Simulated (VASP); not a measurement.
VASP runs on Pb (fcc) share one base input (PBE GGA, plane waves, VASP's PBE PAW potentials (set 64)) and change the settings named in each case.

**INCAR**
```
# general
SYSTEM =Pb
PREC   =Accurate
ENCUT  =400
LREAL  =F
LASPH  =T   # aspherical one-centre terms

# electronic loop
EDIFF  =1E-6   # SCF stop (eV)
NELM   =100   # most electronic steps
ALGO   =Normal
LMAXMIX=4

# smearing
ISMEAR =1   # Methfessel-Paxton
SIGMA  =0.1

# functional
GGA    =PE   # PBE

# ions
ISIF   =2   # forces and stress, cell fixed

# output
LWAVE  =F
LCHARG =F
```

**KPOINTS**
```
Automatic mesh
0
Gamma
11 11 11
0 0 0
```

POSCAR:
```
Pb
2.491650
  0.0000000000   0.9925446993   1.0000000000
  0.9940962816   0.0000000000   1.0000000000
  0.9940962816   0.9925446993   0.0000000000
Pb
1
Direct
  0.0000000000   0.0000000000   0.0000000000
```

POTCAR, in this order: Pb_d (PBE.64 set). Program: vasp_std.

```
change       E(σ→0) (eV/atom)  pressure (GPa)  plane waves
-----------  ----------------  --------------  -----------
base run              -3.5584            1.85          564
ENCUT = 350           -3.5567            1.37          466
ENCUT = 375           -3.5576            1.65          532
ENCUT = 425           -3.5587            1.94          620
ENCUT = 475           -3.5585            1.90          732
ENCUT = 500           -3.5583            1.87          789
ENCUT = 725           -3.5583            1.93         1371
```

The compound is Pb in the fcc structure. The cell was not relaxed at this level, and its lattice is slightly strained from cubic to orthorhombic (Fmmm).
